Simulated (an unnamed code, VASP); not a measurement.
# W2CO2 in two plane-wave programs, part 2 of 2

Aim: how closely do two programs agree when they are given the same cell, functional and k mesh? The cell is taken from a series of runs on this material, whose earlier steps may have relaxed, scaled, displaced or heated it; both programs get it as it stands.

VASP 6.6.1 and the unnamed code.

So far: The structure; VASP: zone-centre phonons, PBE.

## (2) VASP: zone-centre phonons, PBE (continued)

Level of this step: PBE, no spin polarisation; plane waves and PAW (C, W, O) (VASP).

Numbers of over 12 decimals in the logs are rounded to 6 here.

Parts of OUTCAR (step 2):

```text
ion  position               nearest neighbor table
   1  0.000  0.000  0.307-   2 2.11   2 2.11   2 2.11   3 2.11   3 2.11   3 2.11
   2  0.333  0.667  0.341-   1 2.11   1 2.11   1 2.11   4 2.12   4 2.12   4 2.12   3 2.85   3 2.85
                             3 2.85
   3  0.667  0.333  0.273-   1 2.11   1 2.11   1 2.11   5 2.12   5 2.12   5 2.12   2 2.85   2 2.85
                             2 2.85
   4  0.667  0.333  0.375-   2 2.12   2 2.12   2 2.12
   5  0.333  0.667  0.238-   3 2.12   3 2.12   3 2.12

  LATTYP: Found a hexagonal cell.
 ALAT       =     3.1120564748
 C/A-ratio  =    10.4753883048

 Subroutine GETGRP returns: Found 12 space group operations
 (whereof  6 operations were pure point group operations)

The static configuration has the point symmetry C_3v.
 The point group associated with its full space group is D_3d.

 Found     37 irreducible k-points:

   k-points           NKPTS =     37   k-points in BZ     NKDIM =     37   number of bands    NBANDS=     20

   dimension x,y,z NGX =    28 NGY =   28 NGZ =  270
   dimension x,y,z NGXF=    56 NGYF=   56 NGZF=  540

   ENCUT  =  600.0 eV  44.10 Ry    6.64 a.u.   6.22  6.22 65.11*2*pi/ulx,y,z

   NELECT =      28.0000    total number of electrons

 k-points in reciprocal lattice and weights: Automatic mesh
   0.00000000  0.00000000  0.00000000       0.003
   0.05555556  0.00000000  0.00000000       0.019
   0.11111111  0.00000000  0.00000000       0.019
   0.16666667 -0.00000000  0.00000000       0.019
   0.22222222  0.00000000  0.00000000       0.019
   0.27777778 -0.00000000  0.00000000       0.019
   0.33333333 -0.00000000  0.00000000       0.019
   0.38888889 -0.00000000  0.00000000       0.019
   0.44444444  0.00000000  0.00000000       0.019
[...]
0.33333333  0.27777778  0.00000000       0.037
   0.33333333  0.33333333  0.00000000       0.006

 average (electrostatic) potential at core
       1 -59.1757       2 -50.8155       3 -50.8155       4 -79.6479       5 -79.6479

[...]
POSITION                                       TOTAL-FORCE (eV/Angst)
 -----------------------------------------------------------------------------------
      0.00000      0.00000     10.00000         0.000000     -0.000000      0.000000
     -0.00000      1.79675     11.10489         0.000000     -0.000000     -0.066014
      1.55603      0.89837      8.89511        -0.000000     -0.000000      0.066014
      1.55603      0.89837     12.23929        -0.000000      0.000000      0.031676
     -0.00000      1.79675      7.76071         0.000000     -0.000000     -0.031676
 -----------------------------------------------------------------------------------
    total drift:                               -0.000000      0.000000     -0.000061

 Eigenvectors and eigenvalues of the dynamical matrix
 ----------------------------------------------------

   1 f  =   23.560687 THz   148.036164 2PiTHz  785.899931 cm-1    97.439129 meV
             X         Y         Z           dx          dy          dz
      0.000000  0.000000 10.000000    -0.000006    0.983269    0.000000
     -0.000000  1.796747 11.104886     0.000001   -0.102729   -0.000000
      1.556028  0.898373  8.895114     0.000001   -0.102729   -0.000000
      1.556028  0.898373 12.239289     0.000000   -0.077701    0.000000
     -0.000000  1.796747  7.760711     0.000000   -0.077701   -0.000000

   2 f  =   23.560687 THz   148.036164 2PiTHz  785.899931 cm-1    97.439129 meV
             X         Y         Z           dx          dy          dz
      0.000000  0.000000 10.000000    -0.983269   -0.000006   -0.000000
     -0.000000  1.796747 11.104886     0.102729    0.000001    0.000000
      1.556028  0.898373  8.895114     0.102729    0.000001    0.000000
      1.556028  0.898373 12.239289     0.077701    0.000000    0.000000
     -0.000000  1.796747  7.760711     0.077701    0.000000    0.000000

   3 f  =   19.643743 THz   123.425279 2PiTHz  655.244742 cm-1    81.239957 meV
             X         Y         Z           dx          dy          dz
      0.000000  0.000000 10.000000     0.000000    0.000000   -0.936278
     -0.000000  1.796747 11.104886    -0.000000   -0.000000    0.047867
      1.556028  0.898373  8.895114    -0.000000   -0.000000    0.047867
      1.556028  0.898373 12.239289    -0.000000   -0.000000    0.243722
     -0.000000  1.796747  7.760711     0.000000    0.000000    0.243722

   4 f  =   16.170600 THz   101.602875 2PiTHz  539.393150 cm-1    66.876197 meV
             X         Y         Z           dx          dy          dz
      0.000000  0.000000 10.000000     0.000000   -0.000000    0.000000
     -0.000000  1.796747 11.104886    -0.000000    0.000000   -0.190965
      1.556028  0.898373  8.895114    -0.000000    0.000000    0.190965
      1.556028  0.898373 12.239289    -0.000000   -0.000000    0.680832
     -0.000000  1.796747  7.760711     0.000000    0.000000   -0.680832

   5 f  =   15.723332 THz    98.792611 2PiTHz  524.473913 cm-1    65.026448 meV
             X         Y         Z           dx          dy          dz
      0.000000  0.000000 10.000000     0.000000   -0.000000    0.306859
     -0.000000  1.796747 11.104886    -0.000000    0.000000   -0.226200
      1.556028  0.898373  8.895114    -0.000000    0.000000   -0.226200
      1.556028  0.898373 12.239289     0.000000   -0.000000    0.633839
     -0.000000  1.796747  7.760711     0.000000   -0.000000    0.633839

   6 f  =   10.596368 THz    66.578943 2PiTHz  353.456789 cm-1    43.823037 meV
             X         Y         Z           dx          dy          dz
      0.000000  0.000000 10.000000    -0.000000    0.000000    0.000000
     -0.000000  1.796747 11.104886    -0.000002    0.074716    0.000000
      1.556028  0.898373  8.895114     0.000002   -0.074716   -0.000000
      1.556028  0.898373 12.239289     0.000020   -0.703148    0.000000
     -0.000000  1.796747  7.760711    -0.000020    0.703148   -0.000000

   7 f  =   10.596368 THz    66.578943 2PiTHz  353.456789 cm-1    43.823037 meV
             X         Y         Z           dx          dy          dz
      0.000000  0.000000 10.000000     0.000000    0.000000    0.000000
     -0.000000  1.796747 11.104886    -0.074716   -0.000002   -0.000000
      1.556028  0.898373  8.895114     0.074716    0.000002   -0.000000
      1.556028  0.898373 12.239289     0.703148    0.000020    0.000000
     -0.000000  1.796747  7.760711    -0.703148   -0.000020   -0.000000

   8 f  =    9.811091 THz    61.644905 2PiTHz  327.262781 cm-1    40.575395 meV
             X         Y         Z           dx          dy          dz
      0.000000  0.000000 10.000000    -0.000000    0.063288   -0.000000
     -0.000000  1.796747 11.104886     0.000001   -0.207327   -0.000000
      1.556028  0.898373  8.895114     0.000001   -0.207327   -0.000000
      1.556028  0.898373 12.239289    -0.000002    0.674547   -0.000000
     -0.000000  1.796747  7.760711    -0.000002    0.674547   -0.000000

   9 f  =    9.811091 THz    61.644905 2PiTHz  327.262781 cm-1    40.575395 meV
             X         Y         Z           dx          dy          dz
      0.000000  0.000000 10.000000    -0.063288   -0.000000    0.000000
     -0.000000  1.796747 11.104886     0.207327    0.000001    0.000000
      1.556028  0.898373  8.895114     0.207327    0.000001   -0.000000
      1.556028  0.898373 12.239289    -0.674547   -0.000002    0.000000
     -0.000000  1.796747  7.760711    -0.674547   -0.000002   -0.000000

  10 f  =    6.524611 THz    40.995339 2PiTHz  217.637593 cm-1    26.983610 meV
             X         Y         Z           dx          dy          dz
      0.000000  0.000000 10.000000     0.000000    0.000000    0.000000
     -0.000000  1.796747 11.104886     0.000000    0.000000   -0.680832
      1.556028  0.898373  8.895114     0.000000   -0.000000    0.680832
      1.556028  0.898373 12.239289    -0.000000   -0.000000   -0.190965
     -0.000000  1.796747  7.760711    -0.000000    0.000000    0.190965

  11 f  =    3.746843 THz    23.542109 2PiTHz  124.981230 cm-1    15.495691 meV
             X         Y         Z           dx          dy          dz
      0.000000  0.000000 10.000000    -0.000000   -0.000000    0.000000
     -0.000000  1.796747 11.104886     0.000723   -0.703148   -0.000000
      1.556028  0.898373  8.895114    -0.000723    0.703148    0.000000
      1.556028  0.898373 12.239289     0.000077   -0.074716    0.000000
     -0.000000  1.796747  7.760711    -0.000077    0.074716    0.000000

  12 f  =    3.746843 THz    23.542109 2PiTHz  124.981230 cm-1    15.495691 meV
             X         Y         Z           dx          dy          dz
      0.000000  0.000000 10.000000     0.000000    0.000000   -0.000000
     -0.000000  1.796747 11.104886    -0.703148   -0.000723    0.000000
      1.556028  0.898373  8.895114     0.703148    0.000723   -0.000000
      1.556028  0.898373 12.239289    -0.074716   -0.000077    0.000000
     -0.000000  1.796747  7.760711     0.074716    0.000077    0.000000

  13 f/i=    0.002890 THz     0.018155 2PiTHz    0.096384 cm-1     0.011950 meV
             X         Y         Z           dx          dy          dz
      0.000000  0.000000 10.000000     0.000000   -0.000000    0.170939
     -0.000000  1.796747 11.104886     0.000000   -0.000000    0.668238
      1.556028  0.898373  8.895114     0.000000   -0.000000    0.668238
      1.556028  0.898373 12.239289     0.000000   -0.000000    0.197098
     -0.000000  1.796747  7.760711     0.000000   -0.000000    0.197098

  14 f/i=    0.003220 THz     0.020229 2PiTHz    0.107394 cm-1     0.013315 meV
             X         Y         Z           dx          dy          dz
      0.000000  0.000000 10.000000    -0.160738    0.057784    0.000000
     -0.000000  1.796747 11.104886    -0.628783    0.226041    0.000000
      1.556028  0.898373  8.895114    -0.628783    0.226041    0.000000
      1.556028  0.898373 12.239289    -0.185720    0.066765    0.000000
     -0.000000  1.796747  7.760711    -0.185720    0.066765    0.000000

  15 f/i=    0.003220 THz     0.020229 2PiTHz    0.107394 cm-1     0.013315 meV
             X         Y         Z           dx          dy          dz
      0.000000  0.000000 10.000000    -0.057784   -0.160738   -0.000000
     -0.000000  1.796747 11.104886    -0.226041   -0.628783   -0.000000
      1.556028  0.898373  8.895114    -0.226041   -0.628783   -0.000000
      1.556028  0.898373 12.239289    -0.066765   -0.185720   -0.000000
     -0.000000  1.796747  7.760711    -0.066765   -0.185720   -0.000000

 ELASTIC MODULI CONTR FROM IONIC RELAXATION (kBar)
 Direction    XX          YY          ZZ          XY          YZ          ZX
 --------------------------------------------------------------------------------
 XX        -284.8351   -100.6804   -396.1808     -0.0000    181.9145      0.0000
 YY        -100.6804   -284.8351   -396.1808      0.0000   -181.9145     -0.0000
 ZZ        -396.1808   -396.1808   -840.8419      0.0000      0.0000     -0.0000
 XY          -0.0000      0.0000      0.0000    -92.0773      0.0000    200.3089
 YZ         181.9145   -181.9145      0.0000      0.0000   -412.9833     -0.0000
 ZX           0.0000     -0.0000     -0.0000    200.3089     -0.0000   -500.9440
 --------------------------------------------------------------------------------
```

This run has no spin polarisation, so a moment on W, if there is one, isn't seen. The data set W keeps the semicore shell frozen, which is cheaper and a little less accurate.

## (3) the unnamed code: zone-centre phonons, PBE

The unnamed code runs on its PAW soft_1 files.

The same cell, functional, mesh and smearing now go to the unnamed code, which takes its cutoff from its data sets.

Contents of input.yaml:

```yaml
crystal:
  lattice:
    - [3.1120564748, 0.0, 0.0]
    - [-1.5560282374, 2.6951199652, 0.0]
    - [0.0, 0.0, 32.6]
  atoms:
    - { symbol: C, position: [0.0, 0.0, 0.3067484663] }
    - { symbol: W, position: [0.3333333333, 0.6666666667, 0.3406406811] }
    - { symbol: W, position: [0.6666666667, 0.3333333333, 0.2728562514] }
    - { symbol: O, position: [0.6666666667, 0.3333333333, 0.3754383219] }
    - { symbol: O, position: [0.3333333333, 0.6666666667, 0.2380586107] }
  periodic: [true, true, false]
kpoints:
  mp_grid: { grid: [18, 18, 1] }
hamiltonian:
  xc: pbe
  pseudopotentials: { kind: paw, paw: { folder: soft_1 } }
scf:
  occupations: { method: methfessel_paxton, width: 0.2 }
output:
  eigenvalues: true
phonons:
  method: dfpt
```

Command:

```sh
$ dft run input.yaml --threads 4 --pin off --max-ram 16384MiB --backend cpu --events-out ev --progress --plain --runs-dir out
```

What it wrote:

```text
Warning: crystal.symmetry: narrowed to the stabiliser of the run's FFT grids — unitary ops 12 → 6. A phonons.method: dfpt run fills in the rows of the dynamical matrix that it does not solve by its symmetry operations, which is exact only for operations that map its FFT grids onto themselves: filled in by any other, the frequencies could depend on the order in which like atoms are typed, or, by more than the grids' own error, on where the crystal sits among the grids' points. Excluded: 6 operations. The run can therefore solve more perturbations, solve them on more k-points, or both, and cost more. [rest of the remark cut]
Engine: dft, aarch64-unknown-linux-gnu
Pseudopotentials: kind: paw
Pseudopotential: C, paw, valence charge 4, recommended cutoff 420 eV (normal), soft_1/C.paw
Pseudopotential: W, paw, valence charge 14, recommended cutoff 420 eV (normal), soft_1/W.paw
Pseudopotential: O, paw, valence charge 6, recommended cutoff 420 eV (normal), soft_1/O.paw
Functional definition: PBE
  parameter kappa = 0.804
  parameter beta = 0.066725
  exchange = pbe_x(kappa = kappa, mu = beta*pi^2/3)
  correlation = pbe_c(beta = beta)
Crystal: 5 atoms, lattice volume = 273.428 Å³
Basis set: ecut = 420 eV, 5317 PW (Γ), exchange–correlation on 48×48×450 points (8 copies of the dense FFT grid, shifted against one another)
Bands: 27, of which v1, the nominal top of the filled ones, is band 22 counted from 1 (21 counted from 0)
Symmetry: 12 space group operations
k-points: 91 of 324 (irreducible under 2 space group operations, time reversal used)
Non-local potential: C, projectors of the file, l = 0: 2, l = 1: 2, l = 2: 1
Non-local potential: W, projectors of the file, l = 0: 3, l = 1: 2, l = 2: 2, l = 3: 1
Non-local potential: O, projectors of the file, l = 0: 2, l = 1: 2, l = 2: 1
PAW form: soft (Blöchl's): semilocal exchange-correlation on the pseudo side does not see the compensation charge
PAW one-centre angular grid: C, 110 points (default); XC on 64 Gauss nodes
PAW one-centre angular grid: W, 590 points (default); XC on 64 Gauss nodes
PAW one-centre angular grid: O, 110 points (default); XC on 64 Gauss nodes
Initial density: superposition of atomic densities (neutral atoms: chi_scale 0, normalization atom)
Initial wavefunctions: pseudopotential atomic-orbital guess
Functional: x = pbe(κ = 0.804, μ = 0.219515), c = pbe(β = 0.066725)
SCF iter   1: F=—  HF=-22162.522468 eV  |F-HF|=—  |Δ(HF+E_count)|=         —  Δρ=7.99e-2  dr2=2.13e1  ethr=3.10e-3  ⟨swp⟩=13.0  Hψ=19055  notcnv=0
preconditioner: auto → LDOS  [metal: Δε(μ)=0.061 eV  Ē_g=11.010 eV  σ=0.200 eV  W_gap=0.25  n_scr=20 (ndim 8)  ℏωp=11.9 eV  f_vac=0.769  D(μ)=1.36/eV (n_scr^D=8)  β→1.0]
SCF iter   2: F=—  HF=-22161.257362 eV  |F-HF|=—  |Δ(HF+E_count)|=    1.27e0  S|Δr|=    0.00e0  Δρ=9.28e-2  dr2=2.20e1  ethr=3.10e-3  ⟨swp⟩=5.7  Hψ=9987  notcnv=0  defer=28
SCF iter   3: F=—  HF=-22157.044777 eV  |F-HF|=—  |Δ(HF+E_count)|=    4.21e0  S|Δr|=    0.00e0  Δρ=9.27e-3  dr2=2.81e-1  ethr=3.10e-3  ⟨swp⟩=5.2  Hψ=8683  notcnv=0
SCF iter   4: F=—  HF=-22156.992217 eV  |F-HF|=—  |Δ(HF+E_count)|=   5.26e-2  S|Δr|=    0.00e0  Δρ=1.36e-3  dr2=9.01e-3  ethr=6.39e-4  ⟨swp⟩=3.6  Hψ=6318  notcnv=0
SCF iter   5: F=—  HF=-22156.992214 eV  |F-HF|=—  |Δ(HF+E_count)|=   2.80e-6  S|Δr|=    0.00e0  Δρ=6.63e-4  dr2=1.27e-3  ethr=2.05e-5  ⟨swp⟩=3.5  Hψ=5659  notcnv=0
SCF iter   6: F=—  HF=-22156.992064 eV  |F-HF|=—  |Δ(HF+E_count)|=   1.50e-4  S|Δr|=    0.00e0  Δρ=1.61e-4  dr2=1.07e-4  ethr=2.88e-6  ⟨swp⟩=3.7  Hψ=5730  notcnv=0
SCF iter   7: F=—  HF=-22156.992071 eV  |F-HF|=—  |Δ(HF+E_count)|=   6.48e-6  S|Δr|=    0.00e0  Δρ=2.64e-5  dr2=1.74e-6  ethr=2.43e-7  ⟨swp⟩=3.4  Hψ=4891  notcnv=0
SCF iter   8: F=—  HF=-22156.991902 eV  |F-HF|=—  |Δ(HF+E_count)|=   1.69e-4  S|Δr|=    0.00e0  Δρ=5.78e-6  dr2=8.33e-8  ethr=3.95e-9  ⟨swp⟩=3.7  Hψ=6332  notcnv=0
SCF iter   9: F=—  HF=-22156.991902 eV  |F-HF|=—  |Δ(HF+E_count)|=   1.08e-7  S|Δr|=    0.00e0  Δρ=1.12e-6  dr2=2.93e-9  ethr=1.89e-10  ⟨swp⟩=3.8  Hψ=5875  notcnv=0
SCF iter  10: F=—  HF=-22156.991902 eV  |F-HF|=—  |Δ(HF+E_count)|=   2.34e-8  S|Δr|=    0.00e0  Δρ=2.36e-7  dr2=1.90e-10  ethr=6.66e-12  ⟨swp⟩=3.6  Hψ=6066  notcnv=0
SCF iter  11: F=-22156.991902 eV  HF=-22156.991902 eV  |F-HF|=2.18e-11  |Δ(HF+E_count)|=  3.64e-10  S|Δr|=    0.00e0  Δρ=2.74e-8  dr2=1.57e-12  ethr=1.00e-12  ⟨swp⟩=14.1  Hψ=25872  notcnv=0
SCF 1 converged in 11 iterations: F = -22156.991902 eV  dr2 = 1.57e-12
  greatest PAW one-centre occupation: 0.999 electrons in one spin orbital (limit 2), on the W atom at site 2 (counted from 0), in its partial waves of l = 0
DFPT response loops at Γ: preconditioner auto → none (partly filled bands, converged f_vac=0.778); β = 0.50; Broyden in place of MSR1
SCF converged after 11 iterations
Stability not checked: this state was not tested for a lower state beside it, because cold or Methfessel-Paxton smearing, or corrected tetrahedra, fill the levels in a way that the test cannot read (fill_not_monotonic; see scf.lower_state_search)
Free energy (F): -22156.991902 eV
Harris-Foulkes:  -22156.991902 eV  (|F-HF|=2.18e-11)
Internal energy: -22156.991851 eV  (E = F + TS)
E sigma→0 (E₀):  -22156.991889 eV
Entropy (-TS):   -0.000051 eV (-0.010 meV/atom)
Fermi energy:    -5.872750 eV
Step filling:    the computed levels leave a gap of 0.0398 eV = 0.2 smearing widths at the electron count; against every level under it full and every level over it empty, smearing changes F+E_penalty+E_count by -0.103 meV and its σ→0 estimate by -0.090 meV
--- Per-component energies (eV) ---
  E_band       = -1253.663586
  E_kinetic    = 1265.851742
  E_local      = -135185.923952  (includes V_loc(G=0)·N_el)
  E_nonlocal   = 76.989416
  E_hartree    = 66854.130625
  E_xc         = -725.072551
  E_vxc        = -702.737618  (∫ρ·V_xc dr)
  E_paw        = -17579.166763  (= ΣΔE_a)
  E_vpaw       = -416.106005  (= ΣTr[D̂ρ^β])
  E_aug_tail   = 0.001765  (compensation charges beyond the density's cutoff)
  E_ewald      = 63136.197868
  E_smearing   = -0.000051  (= −TS)
  E_closure    = -0.000000  (closes the sum)
  Σ components = -22156.991902   (vs F -22156.991902, Δ=0.00e0)
--- Band table (eV; the first three rows and the last of 91) ---
  k-point 0: bands = [... 18 lower, -8.6872, -8.6872, -8.4310, -8.4310, -6.6435, -5.1659, -5.1659, -4.4194, ... 1 higher]
  k-point 1: bands = [... 18 lower, -9.0969, -8.7067, -8.1255, -8.0166, -6.6116, -5.1181, -5.1170, -4.3551, ... 1 higher]
  k-point 2: bands = [... 18 lower, -9.5532, -8.6365, -8.0217, -7.5429, -6.4423, -5.0051, -4.9593, -4.1630, ... 1 higher]
  k-point 90: bands = [... 18 lower, -10.4360, -9.8254, -7.3510, -6.5936, -5.2275, -4.1435, -3.9760, -3.5793, ... 1 higher]
--- Phonons (Γ-DFPT): 10 representative perturbations + reference, on 91 of 324 k-points (Σ response iterations 56) ---
  ASR residual: 5.552e-5 → 0.000e0 eV/Å²; symmetrization residual: 8.958e-6 eV/Å²
  The last average, over the group as it would stand without the narrowing to the FFT grids, took up to 1.295e-6 eV/Å² of the zone centre's force constants
  ASR residual per site (eV/Å²): 3.99e-5 5.55e-5 5.48e-5 1.76e-5 1.95e-5
  Γ frequencies (cm⁻¹): 0.00 0.00 0.00 122.88 122.88 218.28 315.82 315.82 341.98 341.98 516.83 535.58 639.50 777.51 777.51
  non-analytic LO–TO correction: not included (Born effective charges unavailable; polar crystals: no LO–TO splitting at Γ)
```

The job ended after 4.6 min (4 threads of Arm Neoverse V1, shared host; peak memory 2.3 GiB).

## (4) Comparison

Known differences besides the potentials themselves: the unnamed code cuts the interaction across the vacuum, VASP repeats the sheet without a dipole correction; the data sets hold 44 valence electrons in the unnamed code (on its PAW soft_1 files) and 28 in VASP; the cutoff is 420 eV in the unnamed code and 600 eV in VASP. Total energies have different zeros and are not compared.

Both answers:

```tsv
quantity	unnamed code	VASP	difference
optical mode 1 to 2 (cm⁻¹)	122.9	125.0	-1.68 %
optical mode 3 (cm⁻¹)	218.3	217.6	+0.30 %
optical mode 4 to 5 (cm⁻¹)	315.8	327.3	-3.50 %
optical mode 6 to 7 (cm⁻¹)	342.0	353.5	-3.25 %
optical mode 8 (cm⁻¹)	516.8	524.5	-1.46 %
optical mode 9 (cm⁻¹)	535.6	539.4	-0.71 %
optical mode 10 (cm⁻¹)	639.5	655.2	-2.40 %
optical mode 11 to 12 (cm⁻¹)	777.5	785.9	-1.07 %
```

Modes are paired by rising frequency, not by their patterns, so a pair may set unlike modes beside each other; they are those without the splitting of longitudinal modes. Where the cell holds vacuum, a pressure given here is an average over it and none of the material.

## (5) Outcome

| Item | Value |
| --- | --- |
| r.m.s. difference of the optical zone-centre modes, each program's sorted by frequency (zone-centre phonons, PBE) | 9.1 cm⁻¹ |
| difference in optical mode 4 to 5 (zone-centre phonons, PBE) | -3.5 % |

The r.m.s. difference of the optical zone-centre modes, each program's sorted by frequency is 9.1 cm⁻¹ (zone-centre phonons, PBE). The data sets hold unlike numbers of valence electrons (44 in the unnamed code and 28 in VASP), so part of the differences may come from the potentials. Among the rows given in per cent, the largest difference of the zone-centre phonons, PBE pair is in optical mode 4 to 5, -3.5 %. How closely two codes agree says nothing of how well the functional describes the real material.

[Lines on the potential files, build, host, timing and source positions are cut from VASP's logs without a mark.]

[Logs are printed without paths, hosts, clocks, repeated set-up lines and the standing remarks that a program may print on its own settings, such as how far it seeks lower states.]

[Hosts, paths, dates, database ids (printed as entryN), source tags and the programs' standing remarks are cut or masked in the printed files.]

[VASP runs that did not converge can be left out without a line of their own.]
